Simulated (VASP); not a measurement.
# BaNi2P2 with PBEsol + U: from relaxation to properties, part 5 of 13

Aim: relax BaNi2P2, then compute properties on the relaxed cell. Left out of this account: 1 further run (bands with PBEsol + U: it shows nothing beyond the runs told). The start is a computed cell from the Materials Project.

VASP 6.6.1, plane waves and PAW; the level of theory is named at each step.

Still holding for the runs below: The k-mesh is coarse for a metal. A U on the itinerant d states of such a compound is hard to justify; it moves the bands at the Fermi level.

So far. Step 5 (Magnetic order: antiferromagnetic, q = (1/2, 1/2, 1/2)): The energy lies -0.6 meV an atom from the first pattern, a difference of sampling, since both runs hold the same state. The moments fall under 0.1 μB, and the mesh shows no gap.

## (6) Magnetic order: antiferromagnetic, q = (1/2, 0, 0)

Level of this step: PBEsol, DFT+U (Ni d 3 eV), spin-polarised from an antiferromagnetic start; plane waves and PAW (Ba_sv, Ni, P) (VASP).

Next, a pattern with opposite moments, which needs a doubled cell; q is given in the reciprocal vectors of the primitive cell.

The input, INCAR:

```
SYSTEM = BaNi2P2
PREC = Accurate
ENCUT = 400
EDIFF = 1E-06
NELM = 100
ISMEAR = 0
SIGMA = 0.05
LREAL = .FALSE.
ALGO = Normal
GGA = PS
NBANDS = 55
ISPIN = 2
MAGMOM = 0 0 1 -1 1 -1 0 0 0 0
LDAU = .TRUE.
LDAUTYPE = 2
LDAUL = -1 2 -1
LDAUU = 0 3 0
LDAUJ = 0 0 0
LDAUPRINT = 1
LASPH = .TRUE.
LMAXMIX = 4
LORBIT = 11
LWAVE = .FALSE.
LCHARG = .FALSE.
KPAR = 8
ISIF = 2
```

The input, POSCAR:

```
BaNi2P2
1.0
   -7.8189877684      0.0000000000      0.0000000000
    0.0000000000      3.9094938842      0.0000000000
    1.9547469421     -1.9547469421     -6.0411301560
Ba Ni P
2 4 4
Direct
    0.0000000000      0.0000000000      0.0000000000
    0.5000000000      0.0000000000      0.0000000000
    0.3750000000      0.2500000000      0.5000000000
    0.8750000000      0.2500000000      0.5000000000
    0.1250000000      0.7500000000      0.5000000000
    0.6250000000      0.7500000000      0.5000000000
    0.1696149350      0.3392298700      0.6784597400
    0.6696149350      0.3392298700      0.6784597400
    0.3303850650      0.6607701300      0.3215402600
    0.8303850650      0.6607701300      0.3215402600
```

The input, KPOINTS:

```
Automatic mesh
0
Gamma
3 6 6
0 0 0
```

Potentials, in the order of the species: Ba_sv, Ni and P (PBE family, release 64).

The run is started by

```bash
$ mpirun -np 8 vasp_std
```

The log of the run:

```text
[banner, memory and clock lines left out]
running    8 mpi-ranks, on    1 nodes
 distrk:  each k-point on    1 cores,    8 groups
 distr:  one band on    1 cores,    1 groups

 POSCAR found type information on POSCAR BaNiP
 POSCAR found :  3 types and      10 ions
 [... a notice as in an earlier step ...]

 [... a notice as in an earlier step ...]

 LDA part: xc-table for (Slater+PW92), standard interpolation
|                                                                             |
|           W    W    AA    RRRRR   N    N  II  N    N   GGGG   !!!           |
|           W    W   A  A   R    R  NN   N  II  NN   N  G    G  !!!           |
|           W    W  A    A  R    R  N N  N  II  N N  N  G       !!!           |
|           W WW W  AAAAAA  RRRRR   N  N N  II  N  N N  G  GGG   !            |
|           WW  WW  A    A  R   R   N   NN  II  N   NN  G    G                |
|           W    W  A    A  R    R  N    N  II  N    N   GGGG   !!!           |
|                                                                             |
|     Your reciprocal lattice and k-lattice belong to different lattice       |
|     classes:                                                                |
|                                                                             |
|        The reciprocal lattice is base-centered monoclinic,                  |
|        whereas your k-lattice is body-centered tetragonal.                  |
|                                                                             |
|     Results are often still useful ...                                      |
|                                                                             |

 POSCAR, INCAR and KPOINTS ok, starting setup
 FFT: planning ... GRIDC
 FFT: planning ... GRID_SOFT
 FFT: planning ... GRID
 WAVECAR not read
 entering main loop
       N       E                     dE             d eps       ncg     rms          rms(c)
DAV:   1     0.607017427849E+03    0.60702E+03   -0.28612E+04  7480   0.125E+03
DAV:   2     0.147166786293E+02   -0.59230E+03   -0.55765E+03  7621   0.324E+02
DAV:   3    -0.545279606118E+02   -0.69245E+02   -0.66308E+02  9123   0.130E+02
DAV:   4    -0.578731983916E+02   -0.33452E+01   -0.33009E+01 10001   0.262E+01
DAV:   5    -0.580547395043E+02   -0.18154E+00   -0.18131E+00 11471   0.552E+00    0.294E+01
DAV:   6    -0.714955977303E+02   -0.13441E+02   -0.14859E+02  9355   0.143E+02    0.443E+01
DAV:   7    -0.533707723271E+02    0.18125E+02   -0.43657E+01  9669   0.845E+01    0.125E+01
DAV:   8    -0.526423929065E+02    0.72838E+00   -0.12186E+01 11148   0.325E+01    0.620E+00
DAV:   9    -0.527303758114E+02   -0.87983E-01   -0.21891E+00 10945   0.101E+01    0.298E+00
DAV:  10    -0.527343433700E+02   -0.39676E-02   -0.32072E-01  9758   0.469E+00    0.143E+00
DAV:  11    -0.527422465039E+02   -0.79031E-02   -0.43071E-02 10068   0.198E+00    0.842E-01
DAV:  12    -0.527430392482E+02   -0.79274E-03   -0.99251E-03 10452   0.741E-01    0.234E-01
DAV:  13    -0.527435220703E+02   -0.48282E-03   -0.30382E-03 11400   0.444E-01    0.114E-01
DAV:  14    -0.527436029838E+02   -0.80914E-04   -0.49122E-04  8607   0.153E-01    0.715E-02
DAV:  15    -0.527436025468E+02    0.43698E-06   -0.12686E-04 10609   0.728E-02    0.292E-02
DAV:  16    -0.527436100830E+02   -0.75361E-05   -0.34738E-05  9594   0.352E-02    0.166E-02
DAV:  17    -0.527436116849E+02   -0.16019E-05   -0.25691E-06  7153   0.112E-02    0.105E-02
DAV:  18    -0.527436124843E+02   -0.79946E-06   -0.70496E-07  5105   0.153E-02
   1 F= -.52743612E+02 E0= -.52738064E+02  d E =-.110979E-01  mag=     0.0000
```

Elapsed: 2.3 min, on 8 MPI ranks of AMD EPYC 7R43, shared host; peak memory 4.1 GiB.

From OUTCAR (step 6):

```text
   k-points           NKPTS =     34   k-points in BZ     NKDIM =     34   number of bands    NBANDS=     55

   ENCUT  =  400.0 eV  29.40 Ry    5.42 a.u.  12.75  6.38 10.83*2*pi/ulx,y,z

   NELECT =      80.0000    total number of electrons

atom =   3  type =  2  l = 2

 onsite density matrix

spin component  1

  0.9028 -0.0000  0.0000  0.0000  0.0000
 -0.0000  0.8557  0.0000  0.0000  0.0000
  0.0000  0.0000  0.8802 -0.0000 -0.0000
  0.0000  0.0000 -0.0000  0.8557 -0.0000
  0.0000  0.0000 -0.0000 -0.0000  0.8167

spin component  2

  0.9027  0.0000  0.0000  0.0000  0.0000
  0.0000  0.8556  0.0000  0.0000  0.0000
  0.0000  0.0000  0.8801  0.0000  0.0000
  0.0000  0.0000  0.0000  0.8557 -0.0000
  0.0000  0.0000  0.0000 -0.0000  0.8167

 occupancies and eigenvectors

  o =  0.8167  v =  0.0000  0.0000  0.0000  0.0000  0.0000 -0.0000 -0.0000 -0.0000  0.0002  1.0000      0.0000  0.0000  0.0000  0.0000  0.0000  0.0000  0.0000  0.0000  0.0000  0.0000
  o =  0.8167  v =  0.0000  0.0000 -0.0001 -0.0000 -1.0000  0.0000  0.0000  0.0000  0.0000  0.0000      0.0000  0.0000  0.0000  0.0000  0.0000  0.0000  0.0000  0.0000  0.0000  0.0000
  o =  0.8556  v =  0.0000  0.0000  0.0000  0.0000  0.0000 -0.0002  1.0000  0.0000 -0.0000  0.0000      0.0000  0.0000  0.0000  0.0000  0.0000  0.0000  0.0000  0.0000  0.0000  0.0000
  o =  0.8557  v =  0.0000  0.0000  0.0000  0.0000  0.0000 -0.0000  0.0000 -0.0003  1.0000 -0.0002      0.0000  0.0000  0.0000  0.0000  0.0000  0.0000  0.0000  0.0000  0.0000  0.0000
  o =  0.8557  v =  0.0000  1.0000 -0.0000 -0.0000  0.0000  0.0000  0.0000  0.0000  0.0000  0.0000      0.0000  0.0000  0.0000  0.0000  0.0000  0.0000  0.0000  0.0000  0.0000  0.0000
  o =  0.8557  v = -0.0000 -0.0000 -0.0002 -1.0000  0.0000  0.0000  0.0000  0.0000  0.0000  0.0000      0.0000  0.0000  0.0000  0.0000  0.0000  0.0000  0.0000  0.0000  0.0000  0.0000
  o =  0.8801  v =  0.0000  0.0000  0.0000  0.0000  0.0000 -0.0000  0.0000  1.0000  0.0003  0.0000      0.0000  0.0000  0.0000  0.0000  0.0000  0.0000  0.0000  0.0000  0.0000  0.0000
  o =  0.8802  v = -0.0000  0.0000  1.0000 -0.0002 -0.0001  0.0000  0.0000  0.0000  0.0000  0.0000      0.0000  0.0000  0.0000  0.0000  0.0000  0.0000  0.0000  0.0000  0.0000  0.0000
  o =  0.9027  v =  0.0000  0.0000  0.0000  0.0000  0.0000 -1.0000 -0.0002 -0.0000 -0.0000 -0.0000      0.0000  0.0000  0.0000  0.0000  0.0000  0.0000  0.0000  0.0000  0.0000  0.0000
  o =  0.9028  v = -1.0000  0.0000 -0.0000 -0.0000 -0.0000  0.0000  0.0000  0.0000  0.0000  0.0000      0.0000  0.0000  0.0000  0.0000  0.0000  0.0000  0.0000  0.0000  0.0000  0.0000

atom =   4  type =  2  l = 2

 onsite density matrix

spin component  1

  0.9027  0.0000 -0.0000  0.0000 -0.0000
  0.0000  0.8556  0.0000  0.0000 -0.0000
 -0.0000  0.0000  0.8801  0.0000  0.0000
  0.0000  0.0000  0.0000  0.8557 -0.0000
 -0.0000 -0.0000  0.0000 -0.0000  0.8167

spin component  2

  0.9028 -0.0000 -0.0000  0.0000 -0.0000
 -0.0000  0.8557  0.0000  0.0000 -0.0000
 -0.0000  0.0000  0.8802 -0.0000 -0.0000
  0.0000  0.0000 -0.0000  0.8557 -0.0000
 -0.0000 -0.0000 -0.0000 -0.0000  0.8167

 occupancies and eigenvectors

  o =  0.8167  v = -0.0000 -0.0000  0.0000 -0.0002 -1.0000  0.0000  0.0000  0.0000  0.0000  0.0000      0.0000  0.0000  0.0000  0.0000  0.0000  0.0000  0.0000  0.0000  0.0000  0.0000
  o =  0.8167  v =  0.0000  0.0000  0.0000  0.0000  0.0000 -0.0000 -0.0000 -0.0001 -0.0000 -1.0000      0.0000  0.0000  0.0000  0.0000  0.0000  0.0000  0.0000  0.0000  0.0000  0.0000
  o =  0.8556  v = -0.0002  1.0000  0.0000 -0.0000  0.0000  0.0000  0.0000  0.0000  0.0000  0.0000      0.0000  0.0000  0.0000  0.0000  0.0000  0.0000  0.0000  0.0000  0.0000  0.0000
  o =  0.8557  v =  0.0000 -0.0000  0.0003 -1.0000  0.0002  0.0000  0.0000  0.0000  0.0000  0.0000      0.0000  0.0000  0.0000  0.0000  0.0000  0.0000  0.0000  0.0000  0.0000  0.0000
[...]
o =  0.8556  v = -0.0002  1.0000  0.0000 -0.0000  0.0000  0.0000  0.0000  0.0000  0.0000  0.0000      0.0000  0.0000  0.0000  0.0000  0.0000  0.0000  0.0000  0.0000  0.0000  0.0000
  o =  0.8557  v =  0.0000 -0.0000  0.0003 -1.0000  0.0002  0.0000  0.0000  0.0000  0.0000  0.0000      0.0000  0.0000  0.0000  0.0000  0.0000  0.0000  0.0000  0.0000  0.0000  0.0000
  o =  0.8557  v =  0.0000  0.0000  0.0000  0.0000  0.0000  0.0000  1.0000 -0.0000 -0.0000  0.0000      0.0000  0.0000  0.0000  0.0000  0.0000  0.0000  0.0000  0.0000  0.0000  0.0000
  o =  0.8557  v =  0.0000  0.0000  0.0000  0.0000  0.0000  0.0000  0.0000  0.0002  1.0000 -0.0000      0.0000  0.0000  0.0000  0.0000  0.0000  0.0000  0.0000  0.0000  0.0000  0.0000
  o =  0.8801  v =  0.0000 -0.0000 -1.0000 -0.0003 -0.0000  0.0000  0.0000  0.0000  0.0000  0.0000      0.0000  0.0000  0.0000  0.0000  0.0000  0.0000  0.0000  0.0000  0.0000  0.0000
  o =  0.8802  v =  0.0000  0.0000  0.0000  0.0000  0.0000 -0.0000  0.0000  1.0000 -0.0002 -0.0001      0.0000  0.0000  0.0000  0.0000  0.0000  0.0000  0.0000  0.0000  0.0000  0.0000
  o =  0.9027  v = -1.0000 -0.0002 -0.0000  0.0000  0.0000  0.0000  0.0000  0.0000  0.0000  0.0000      0.0000  0.0000  0.0000  0.0000  0.0000  0.0000  0.0000  0.0000  0.0000  0.0000
  o =  0.9028  v =  0.0000  0.0000  0.0000  0.0000  0.0000 -1.0000  0.0000 -0.0000  0.0000  0.0000      0.0000  0.0000  0.0000  0.0000  0.0000  0.0000  0.0000  0.0000  0.0000  0.0000

 E-fermi :   6.1116

 spin component 1
 k-point     1 :       0.0000    0.0000    0.0000
  band No.  band energies     occupation
    ...
     33       4.2357      1.00000
     34       4.3455      1.00000
     35       4.7397      1.00000
     36       4.7504      1.00000
     37       4.7505      1.00000
     38       6.4312      0.00000
     39       6.4967      0.00000
     40       6.5733      0.00000
     41       6.7624      0.00000
     42       7.0650      0.00000
    ...

 k-point     2 :       0.3333    0.0000    0.0000
  band No.  band energies     occupation
    ...
     35       4.4657      1.00000
     36       4.5358      1.00000
     37       5.3277      1.00000
     38       5.9418      1.00000
     39       6.0813      0.80381
     40       6.3546      0.00000
     41       7.1987      0.00000
     42       7.4278      0.00000
     43       7.7225      0.00000
     44       7.9463      0.00000
    ...

  Total       -5.2028296     -5.2035292     -6.1261105      0.0000000      0.0000000      0.0014212
  in kB      -45.1399337    -45.1460036    -53.1503520      0.0000000      0.0000000      0.0123306
  external PRESSURE =     -47.8120964 kB  Pullay stress =       0.0000000 kB

 POSITION                                       TOTAL-FORCE (eV/Angst)
 -----------------------------------------------------------------------------------
      0.00000      0.00000      0.00000        -0.000000      0.000000      0.000000
     -3.90949      0.00000      0.00000        -0.000000     -0.000000     -0.000000
     -1.95475      0.00000     -3.02057         0.000116      0.000000     -0.000020
     -5.86424      0.00000     -3.02057         0.000116      0.000000     -0.000020
      0.00000      1.95475     -3.02057        -0.000116     -0.000000      0.000020
     -3.90949      1.95475     -3.02057        -0.000116     -0.000000      0.000020
      0.00000     -0.00000     -4.09866        -0.000026     -0.000000      0.429525
     -3.90949     -0.00000     -4.09866        -0.000026     -0.000000      0.429525
     -1.95475      1.95475     -1.94247         0.000026      0.000000     -0.429525
     -5.86424      1.95475     -1.94247         0.000026      0.000000     -0.429525
 -----------------------------------------------------------------------------------
    total drift:                                0.000000     -0.000000     -0.000000

  FREE ENERGIE OF THE ION-ELECTRON SYSTEM (eV)
  ---------------------------------------------------
  free  energy   TOTEN  =       -52.7436124843 eV

  energy  without entropy=      -52.7325145618  energy(sigma->0) =      -52.73806352

 magnetization (x)
# of ion       s       p       d       tot
------------------------------------------
    1        0.000   0.000   0.000   0.000
    2        0.000   0.000   0.000   0.000
    3        0.000  -0.000   0.000   0.000
    4       -0.000   0.000  -0.000  -0.000
    5        0.000  -0.000   0.000   0.000
    6       -0.000   0.000  -0.000  -0.000
    7        0.000  -0.000   0.000  -0.000
    8       -0.000   0.000   0.000   0.000
    9        0.000  -0.000   0.000  -0.000
   10       -0.000   0.000   0.000   0.000
--------------------------------------------------
tot          0.000   0.000   0.000   0.000

[... 15 further parts left out ...]
```

This step gave:

- irreducible k-points: 34
- symmetry operations: 4
- free energy (TOTEN): -52.7436 eV
- energy at zero smearing: -52.7381 eV
- Fermi energy: 6.112 eV
- pressure: -4.781 GPa

Force by atom:

```
atom  x (eV/Å)  y (eV/Å)  z (eV/Å)   size
 Ba1     0.000     0.000     0.000  0.000
 Ba2     0.000     0.000     0.000  0.000
 Ni3     0.000     0.000     0.000  0.000
 Ni4     0.000     0.000     0.000  0.000
 Ni5     0.000     0.000     0.000  0.000
 Ni6     0.000     0.000     0.000  0.000
  P7     0.000     0.000     0.430  0.430
  P8     0.000     0.000     0.430  0.430
  P9     0.000     0.000    -0.430  0.430
 P10     0.000     0.000    -0.430  0.430
```

The energy lies -0.0 meV an atom from the first pattern, a difference of sampling, since both runs hold the same state. The moments fall under 0.1 μB, and the mesh shows no gap.

## (7) The orders side by side

This step: collinear orders at PBEsol, DFT+U (Ni d 3 eV); plane waves and PAW (VASP 6.6.1).

This step runs nothing: it gathers the runs above.

Patterns, by row:

```
                                 start  atoms  energy less that of the first (meV/atom)  largest site moment (μB)     end state
                         ferromagnetic      5                                         0                         0  non-magnetic
     antiferromagnetic within the cell      5                                         0                         0  non-magnetic
    antiferromagnetic, q = (0, 0, 1/2)     10                                       0.2                         0  non-magnetic
antiferromagnetic, q = (1/2, 1/2, 1/2)     10                                      -0.6                         0  non-magnetic
    antiferromagnetic, q = (1/2, 0, 0)     10                                         0                         0  non-magnetic
```

All patterns lost their moments. Runs that ended non-magnetic differ by up to 0.9 meV an atom among themselves, which is the error from the unlike meshes of the cells. The session goes on with moments started at or near zero.

[end of part 5 of 13]

[Lines on the potential files, build, host, timing and source positions are cut from VASP's logs without a mark.]

[Logs are printed without paths, hosts, clocks, repeated set-up lines and the standing remarks that a program may print on its own settings, such as how far it seeks lower states.]

[Hosts, paths, dates, database ids (printed as entryN), source tags and the programs' standing remarks are cut or masked in the printed files.]

[A measured line is paired with the nearest computed mode of its activity, which favours agreement.]

[In band tables of VASP the shares of atoms and orbitals are scaled to a sum of 1 inside the atoms' spheres.]
